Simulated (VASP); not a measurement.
Consider the following.

```yaml
crystal:
  lattice:
    - [0.00000, 3.54002, 3.54002]
    - [3.40386, 0.00000, 3.54002]
    - [3.40386, 3.54002, 0.00000]
  atoms:
    - { symbol: Mg, position: [0.25000, 0.25000, 0.25000] }
    - { symbol: Mg, position: [0.75000, 0.75000, 0.75000] }
    - { symbol: Sn, position: [0.00000, 0.00000, 0.00000] }
```

These are PBE GGA, VASP's PBE PAW potentials (set 64) (plane waves; VASP) values and carry that method's errors. Numerical set-up: 480 eV cut-off, 8×8×8 Γ-centred mesh, first-order Methfessel-Paxton smearing of 0.10 eV, potentials Mg Sn_d.

### Question
Give the stress tensor in GPa (positive for a compressed cell).

### Answer

```
-1.79   0.00   0.00
 0.00  -3.12   0.00
 0.00   0.00  -3.12
```
The pressure is its mean diagonal, -2.68 GPa.

The compound is Mg2Sn in the antifluorite structure. This cell was strained or had an atom moved on purpose.
